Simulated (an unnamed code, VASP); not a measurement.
# Ti2NO2 in two plane-wave programs

One calculation is typed for both programs; each brings its own data sets. How far apart do they land? The cell is taken from a series of runs on this material, whose earlier steps may have relaxed, scaled, displaced or heated it; both programs get it as it stands.

Method: plane waves, with VASP 6.6.1 beside it; PBEsol, in the unnamed code.

### Step 1. The structure

The cell holds 5 atoms: 1 N, 2 Ti and 2 O. Cell: a = 2.969 Å, b = 2.986 Å, c = 32.600 Å, α = 90.0°, β = 90.0°, γ = 120.2°. It derives from Ti2NO2. Vacuum lies along c.

Structure file:

```cif
data_structure
_symmetry_space_group_name_H-M 'P 1'
_symmetry_Int_Tables_number 1
_cell_length_a 2.9691
_cell_length_b 2.9857
_cell_length_c 32.6000
_cell_angle_alpha 90.000
_cell_angle_beta 90.000
_cell_angle_gamma 120.185
_cell_volume 249.81
loop_
_atom_site_label
_atom_site_type_symbol
_atom_site_fract_x
_atom_site_fract_y
_atom_site_fract_z
_atom_site_occupancy
N1 N 0.00000 0.00000 0.30675 1
Ti2 Ti 0.36363 0.68182 0.34527 1
Ti3 Ti 0.63637 0.31818 0.26823 1
O4 O 0.65322 0.32661 0.37378 1
O5 O 0.34678 0.67339 0.23972 1
```

### Step 2. VASP: zone-centre phonons, PBEsol

Second derivatives magnify differences that forces hide, and they need a tight electronic threshold.

Lines of VASP's logs that name or quote its potential files are left out.

Input file INCAR:

```
SYSTEM = Ti2NO2
PREC = Accurate
ENCUT = 600
EDIFF = 1E-08
NELM = 120
ISMEAR = 1
SIGMA = 0.15
LREAL = .FALSE.
ALGO = Normal
GGA = PS
NBANDS = 26
LASPH = .TRUE.
LORBIT = 11
LWAVE = .FALSE.
LCHARG = .FALSE.
ISIF = 2
IBRION = 8
GGA_COMPAT = .FALSE.
NELMDL = -8
KPAR = 2
```

Input file POSCAR:

```
Ti2NO2
1.0
    2.9691223306     -0.0095760839      0.0000000000
   -1.4928542972      2.5856994911      0.0000000000
    0.0000000000      0.0000000000     32.6000000000
N Ti O
1 2 2
Direct
    0.0000000000      0.0000000000      0.3067484663
    0.3636311636      0.6818155818      0.3452655810
    0.6363688364      0.3181844182      0.2682313516
    0.6532240366      0.3266120183      0.3737817192
    0.3467759634      0.6733879817      0.2397152134
```

Input file KPOINTS:

```
Automatic mesh
0
Gamma
14 14 1
0 0 0
```

The projector-augmented-wave data sets are N, Ti_sv and O (PBE family, release 64).

Run with:

```sh
> mpirun -np 2 vasp_std
```

Numbers of over 12 decimals in the logs are rounded to 6 here.

What it wrote:

```text
[banner, memory and clock lines left out]
running    2 mpi-ranks, on    1 nodes
 distrk:  each k-point on    1 cores,    2 groups
 distr:  one band on    1 cores,    1 groups

 POSCAR found type information on POSCAR N TiO
 POSCAR found :  3 types and       5 ions
|                                                                             |
|               ----> ADVICE to this user running VASP <----                  |
|                                                                             |
|     You enforced a specific xc type in the INCAR file but a different       |
|     [... a line on the potential file left out ...]
|     I HOPE YOU KNOW WHAT YOU ARE DOING!                                     |
|                                                                             |

 LDA part: xc-table for (Slater+PW92), standard interpolation
 POSCAR, INCAR and KPOINTS ok, starting setup
 FFT: planning ... GRIDC
 FFT: planning ... GRID_SOFT
 FFT: planning ... GRID
 WAVECAR not read
 entering main loop
       N       E                     dE             d eps       ncg     rms          rms(c)
DAV:   1     0.514084262030E+03    0.51408E+03   -0.21761E+04  3532   0.150E+03
DAV:   2     0.242651864989E+02   -0.48982E+03   -0.48146E+03  3814   0.422E+02
DAV:   3    -0.536692559361E+02   -0.77934E+02   -0.77335E+02  4254   0.170E+02
DAV:   4    -0.601628650966E+02   -0.64936E+01   -0.64843E+01  4838   0.465E+01
DAV:   5    -0.605779606518E+02   -0.41510E+00   -0.41506E+00  4276   0.881E+00
DAV:   6    -0.605903465170E+02   -0.12386E-01   -0.12386E-01  4658   0.186E+00
DAV:   7    -0.605908380866E+02   -0.49157E-03   -0.49157E-03  4304   0.264E-01
DAV:   8    -0.605908451086E+02   -0.70220E-05   -0.70217E-05  4708   0.418E-02    0.291E+01
DAV:   9    -0.492552217861E+02    0.11336E+02   -0.97891E+01  3824   0.888E+01    0.119E+01
DAV:  10    -0.485741543676E+02    0.68107E+00   -0.21415E+01  3884   0.356E+01    0.826E+00
DAV:  11    -0.483953254478E+02    0.17883E+00   -0.50654E+00  3940   0.198E+01    0.322E+00
DAV:  12    -0.482552213437E+02    0.14010E+00   -0.10792E+00  3986   0.848E+00    0.917E-01
DAV:  13    -0.482602230247E+02   -0.50017E-02   -0.11870E-01  3920   0.313E+00    0.705E-01
DAV:  14    -0.482552584206E+02    0.49646E-02   -0.21650E-02  3900   0.118E+00    0.185E-01
[...]
DAV:  27    -0.482559179308E+02   -0.13971E-05   -0.26284E-08  2462   0.745E-04    0.117E-04
DAV:  28    -0.482559183359E+02   -0.40513E-06   -0.37138E-09  1888   0.402E-04    0.128E-04
DAV:  29    -0.482559186573E+02   -0.32137E-06   -0.19642E-09  1570   0.394E-04    0.488E-05
DAV:  30    -0.482559188279E+02   -0.17062E-06   -0.12008E-09  1506   0.254E-04    0.807E-05
DAV:  31    -0.482559188757E+02   -0.47790E-07   -0.34449E-11  1488   0.157E-04    0.414E-05
DAV:  32    -0.482559189060E+02   -0.30274E-07   -0.15372E-10  1486   0.136E-04    0.150E-05
DAV:  33    -0.482559189170E+02   -0.11010E-07    0.17284E-10  1492   0.839E-05    0.957E-06
DAV:  34    -0.482559189210E+02   -0.40109E-08    0.23750E-10  1482   0.415E-05
   1 F= -.48255919E+02 E0= -.48255881E+02  d E =-.113175E-03
 Linear response reoptimize wavefunctions to high precision
DAV:   1    -0.482559189241E+02   -0.31168E-08    0.28217E-10  1494   0.316E-05
DAV:   2    -0.482559189241E+02    0.29104E-10    0.28756E-10  1482   0.144E-05
 Linear response DOF=           6
 Linear response progress:
  Degree of freedom:   1/  6
       N       E                     dE             d eps       ncg     rms          rms(c)
RMM:   1    -0.234696995718E+00   -0.23470E+00    0.51682E-02 11952   0.237E+00
RMM:   2    -0.225936975765E+00    0.87600E-02   -0.20231E-02 10444   0.698E-01    0.171E-01
RMM:   3    -0.227825457528E+00   -0.18885E-02   -0.52102E-03 11572   0.294E-01    0.953E-02
[...]
RMM:  10    -0.680696167124E+00   -0.31837E-04   -0.15969E-05 13757   0.173E-02    0.677E-04
RMM:  11    -0.680729522379E+00   -0.33355E-04   -0.85684E-06 13565   0.105E-02    0.349E-04
RMM:  12    -0.680722768190E+00    0.67542E-05   -0.49094E-06 13980   0.650E-03    0.195E-04
RMM:  13    -0.680727040602E+00   -0.42724E-05   -0.27135E-06 13782   0.421E-03    0.122E-04
RMM:  14    -0.680737470654E+00   -0.10430E-04   -0.24802E-06 13063   0.289E-03    0.195E-04
RMM:  15    -0.680733318887E+00    0.41518E-05   -0.20065E-06 13858   0.196E-03    0.502E-05
RMM:  16    -0.680735351128E+00   -0.20322E-05   -0.13901E-06 12856   0.143E-03    0.598E-05
RMM:  17    -0.680735645559E+00   -0.29443E-06   -0.12436E-06 13479   0.105E-03    0.463E-05
RMM:  18    -0.680734260321E+00    0.13852E-05   -0.89151E-07 13347   0.789E-04    0.136E-05
RMM:  19    -0.680734096778E+00    0.16354E-06   -0.78830E-07 12865   0.617E-04    0.225E-05
RMM:  20    -0.680734377303E+00   -0.28053E-06   -0.64126E-07 13436   0.484E-04    0.193E-05
RMM:  21    -0.680734157444E+00    0.21986E-06   -0.53356E-07 13073   0.394E-04    0.274E-05
RMM:  22    -0.680734551308E+00   -0.39386E-06   -0.44692E-07 12503   0.330E-04    0.140E-05
RMM:  23    -0.680734868756E+00   -0.31745E-06   -0.37656E-07 12717   0.281E-04    0.467E-06
RMM:  24    -0.680734988266E+00   -0.11951E-06   -0.30783E-07 13468   0.236E-04    0.348E-06
RMM:  25    -0.680734991068E+00   -0.28014E-08   -0.26197E-07 14018   0.201E-04    0.686E-06
[...]
RMM:   3    -0.915571515114E+00    0.51154E-02   -0.28768E-02  6211   0.110E+00    0.185E-01
RMM:   4    -0.917094798550E+00   -0.15233E-02   -0.18808E-02  6208   0.707E-01    0.251E-01
RMM:   5    -0.915866942259E+00    0.12279E-02   -0.42932E-03  5930   0.409E-01    0.489E-02
RMM:   6    -0.916389464173E+00   -0.52252E-03   -0.12617E-03  7111   0.183E-01    0.326E-02
RMM:   7    -0.917053199042E+00   -0.66373E-03   -0.45389E-04  7279   0.960E-02    0.116E-02
RMM:   8    -0.917363268997E+00   -0.31007E-03   -0.57136E-04  7491   0.533E-02    0.525E-03
RMM:   9    -0.917358498421E+00    0.47706E-05    0.65710E-05  7361   0.301E-02    0.276E-03
RMM:  10    -0.917422583303E+00   -0.64085E-04   -0.23515E-04  7391   0.184E-02    0.139E-03
RMM:  11    -0.917419154475E+00    0.34288E-05    0.10941E-05  7560   0.115E-02    0.856E-04
RMM:  12    -0.917442507459E+00   -0.23353E-04   -0.82853E-05  7301   0.730E-03    0.566E-04
RMM:  13    -0.917439270125E+00    0.32373E-05    0.74744E-06  7113   0.563E-03    0.354E-04
RMM:  14    -0.917448142075E+00   -0.88719E-05   -0.38497E-05  7503   0.339E-03    0.168E-04
[...]
RMM:  21    -0.917450023950E+00    0.15580E-06    0.52646E-07  7409   0.292E-04    0.622E-06
RMM:  22    -0.917450146002E+00   -0.12205E-06   -0.23696E-07  7279   0.222E-04    0.396E-06
RMM:  23    -0.917450096306E+00    0.49696E-07    0.24400E-07  7044   0.178E-04    0.301E-06
RMM:  24    -0.917450146554E+00   -0.50248E-07   -0.94217E-09  7070   0.144E-04    0.105E-06
RMM:  25    -0.917450127859E+00    0.18695E-07    0.21931E-07  7805   0.113E-04    0.170E-06
RMM:  26    -0.917450150467E+00   -0.22608E-07   -0.72209E-09  7569   0.886E-05    0.276E-06
RMM:  27    -0.917450138803E+00    0.11663E-07    0.13100E-07  7454   0.729E-05    0.441E-06
RMM:  28    -0.917450144587E+00   -0.57833E-08    0.74514E-08  6777   0.640E-05    0.480E-06
 first order change of Fermi-energy   0.48395E+01
 force on displaced ion       2 direction 3 :   1.631   0.942 -26.678
 Linear response progress:
  Degree of freedom:   5/  6
       N       E                     dE             d eps       ncg     rms          rms(c)
RMM:   1    -0.372426826639E+00   -0.37243E+00    0.11812E-01 11824   0.346E+00
RMM:   2    -0.352531352071E+00    0.19895E-01   -0.25586E-02  9638   0.934E-01    0.212E-01
RMM:   3    -0.355069139584E+00   -0.25378E-02   -0.55262E-03 10569   0.402E-01    0.163E-01
RMM:   4    -0.355831536303E+00   -0.76240E-03   -0.14194E-03  9790   0.313E-01    0.153E-01
RMM:   5    -0.356585088986E+00   -0.75355E-03   -0.59033E-04  9522   0.215E-01    0.500E-02
RMM:   6    -0.356949811148E+00   -0.36472E-03   -0.50340E-04 12716   0.110E-01    0.190E-02
RMM:   7    -0.357015159441E+00   -0.65348E-04   -0.16977E-04 13432   0.519E-02    0.526E-03
RMM:   8    -0.356994097777E+00    0.21062E-04   -0.57384E-05 13522   0.269E-02    0.345E-03
RMM:   9    -0.356986505907E+00    0.75919E-05   -0.26910E-05 13495   0.148E-02    0.195E-03
RMM:  10    -0.356991391656E+00   -0.48857E-05   -0.21484E-05 13604   0.863E-03    0.706E-04
RMM:  11    -0.356995605336E+00   -0.42137E-05   -0.10818E-05 13668   0.509E-03    0.253E-04
RMM:  12    -0.356996373620E+00   -0.76828E-06   -0.41666E-06 13831   0.302E-03    0.203E-04
RMM:  13    -0.356996397352E+00   -0.23732E-07   -0.47654E-06 13665   0.183E-03    0.123E-04
RMM:  14    -0.356995892731E+00    0.50462E-06   -0.22738E-06 13865   0.114E-03    0.456E-05
RMM:  15    -0.356995669435E+00    0.22330E-06   -0.14480E-06 13212   0.733E-04    0.314E-05
RMM:  16    -0.356995781493E+00   -0.11206E-06   -0.11409E-06 13105   0.508E-04    0.734E-05
RMM:  17    -0.356995737227E+00    0.44266E-07   -0.61621E-07 13715   0.308E-04    0.290E-05
RMM:  18    -0.356995744335E+00   -0.71088E-08   -0.20642E-07 13054   0.203E-04    0.150E-05
RMM:  19    -0.356995705562E+00    0.38773E-07   -0.18612E-07 12459   0.147E-04    0.979E-06
RMM:  20    -0.356995709715E+00   -0.41528E-08   -0.13208E-07 13297   0.972E-05    0.132E-05
RMM:  21    -0.356995714776E+00   -0.50611E-08   -0.98761E-08 13554   0.625E-05    0.610E-06
 first order change of Fermi-energy  -0.50301E+00
 force on displaced ion       4 direction 1 :  -6.906   1.015  -0.445
 Linear response progress:
  Degree of freedom:   6/  6
       N       E                     dE             d eps       ncg     rms          rms(c)
RMM:   1    -0.420849824772E+00   -0.42085E+00    0.11393E-01  6508   0.336E+00
RMM:   2    -0.399750991383E+00    0.21099E-01   -0.21071E-02  5476   0.892E-01    0.314E-01
RMM:   3    -0.401181843130E+00   -0.14309E-02   -0.54942E-03  6328   0.327E-01    0.178E-01
RMM:   4    -0.402774832388E+00   -0.15930E-02   -0.40070E-03  5963   0.376E-01    0.246E-01
RMM:   5    -0.402187497671E+00    0.58733E-03   -0.26191E-03  5394   0.251E-01    0.472E-02
RMM:   6    -0.402049790130E+00    0.13771E-03   -0.10768E-03  6632   0.103E-01    0.291E-02
RMM:   7    -0.401843427060E+00    0.20636E-03   -0.39213E-04  6770   0.544E-02    0.161E-02
RMM:   8    -0.401776563451E+00    0.66864E-04   -0.29420E-04  7417   0.289E-02    0.135E-02
RMM:   9    -0.401694617124E+00    0.81946E-04   -0.16323E-04  6716   0.209E-02    0.530E-03
RMM:  10    -0.401673417306E+00    0.21200E-04   -0.98693E-05  6766   0.124E-02    0.227E-03
RMM:  11    -0.401676122664E+00   -0.27054E-05   -0.75115E-05  7323   0.695E-03    0.915E-04
RMM:  12    -0.401646386859E+00    0.29736E-04   -0.38391E-05  6545   0.577E-03    0.105E-03
RMM:  13    -0.401630978486E+00    0.15408E-04   -0.20159E-05  7134   0.379E-03    0.486E-04
RMM:  14    -0.401624264115E+00    0.67144E-05   -0.10311E-05  7321   0.201E-03    0.244E-04
[...]
RMM:  18    -0.401617051766E+00    0.43915E-06   -0.18746E-06  7372   0.391E-04    0.222E-05
RMM:  19    -0.401616861805E+00    0.18996E-06   -0.11646E-06  7083   0.242E-04    0.114E-05
RMM:  20    -0.401616795949E+00    0.65856E-07   -0.74200E-07  7458   0.148E-04    0.111E-05
RMM:  21    -0.401616709555E+00    0.86394E-07   -0.40505E-07  6651   0.117E-04    0.412E-06
RMM:  22    -0.401616690947E+00    0.18608E-07   -0.32146E-07  6781   0.793E-05    0.237E-06
RMM:  23    -0.401616683427E+00    0.75200E-08   -0.16366E-07  6841   0.562E-05    0.158E-06
RMM:  24    -0.401616680042E+00    0.33846E-08   -0.21615E-07  7576   0.349E-05    0.348E-06
RMM:  25    -0.401616675013E+00    0.50286E-08   -0.70002E-08  6887   0.218E-05    0.114E-06
 first order change of Fermi-energy  -0.35170E+01
 force on displaced ion       4 direction 3 :  -0.511  -0.295 -16.100
 Linear response finished
```

(Continued in part 2 of 2.)

[Lines on the potential files, build, host, timing and source positions are cut from VASP's logs without a mark.]

[Logs are printed without paths, hosts, clocks, repeated set-up lines and the standing remarks that a program may print on its own settings, such as how far it seeks lower states.]

[Hosts, paths, dates, database ids (printed as entryN), source tags and the programs' standing remarks are cut or masked in the printed files.]

[VASP runs that did not converge can be left out without a line of their own.]
